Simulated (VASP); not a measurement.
Set up this calculation in VASP 6.6.1, as the native input.

```
Task                   : single point
Functional             : PBE
Potentials or basis    : VASP PAW PBE potentials, release 64 (Ru_pv, F)
Cutoff                 : 520 eV
k mesh                 : 7 × 7 × 7
Occupations            : gaussian, width 0.05 eV
Spin                   : collinear spin, random start
Starting moments       : [-0.58, 0.0, 0.0] μB
Hubbard terms          : Ru d U = 4 eV
Further INCAR settings : ALGO = Normal; EDIFF = 1e-07; NBANDS = 25
```

The structure of RuF2 lies in POSCAR:

```
RuF2
1.0
    0.0000000000      2.4087449400      2.4087449400
    2.4087449400      0.0000000000      2.4087449400
    2.4087449400      2.4087449400      0.0000000000
Ru F
1 2
Direct
    0.0000000000      0.0000000000      0.0000000000
    0.2500000000      0.2500000000      0.2500000000
    0.7500000000      0.7500000000      0.7500000000
```

The cell comes from a database or a generator and needn't be the stable form of this composition.

One way to write it, as run:

INCAR

```
SYSTEM = RuF2
ALGO     = Normal         ! electronic algorithm
EDIFF    = 1E-7           ! SCF threshold, eV
ENCUT    = 520            ! plane-wave cutoff, eV
GGA      = PE             ! functional
ISIF     = 2              ! what is computed and relaxed
ISMEAR   = 0              ! smearing method
ISPIN    = 2              ! spin polarisation
LASPH    = .True.         ! aspherical terms in the spheres
LCHARG   = .False.        ! write CHGCAR
LDAU     = .True.         ! DFT+U
LDAUJ    = 0 0          
LDAUL    = 2 -1           ! shell
LDAUPRINT= 1            
LDAUTYPE = 2            
LDAUU    = 4 0            ! U, eV
LMAXMIX  = 4              ! l up to which the mixer works
LORBIT   = 11             ! projections on sites
LREAL    = .False.        ! projectors in reciprocal space
LWAVE    = .False.        ! write WAVECAR
MAGMOM   = -0.58 0 0      ! initial moments
NBANDS   = 25             ! bands
NELM     = 60             ! most SCF steps
PREC     = Accurate       ! precision mode
SIGMA    = 0.05           ! smearing width, eV
```

KPOINTS

```
k-points
0
Gamma
  7 7 7
  0 0 0
```

Potentials or basis: VASP PAW PBE potentials, release 64 (Ru_pv, F).

The run is started by

```console
$ cat potpaw_PBE.64/Ru_pv/POTCAR potpaw_PBE.64/F/POTCAR > POTCAR
$ mpirun -np 1 vasp_std > vasp.out
```

It gave:

| Item | Value |
| --- | --- |
| Pressure | 71.9 GPa |
| Band gap on the k mesh | none (metal or under the smearing width) |
| Net moment | -2.00 μB per cell |
| Site moments | Ru -1.88; F -0.03 μB |
| Valence electrons inside the program's atomic spheres | Ru 12.54; F 6.16 |

Caveat: the pressure on the cell as given is tens of GPa.

Run time: 63 s on 1 thread of Intel(R) Xeon(R) Platinum 8375C CPU @ 2.90GHz (Ice Lake), on a shared host, peak memory 0.18 GiB.
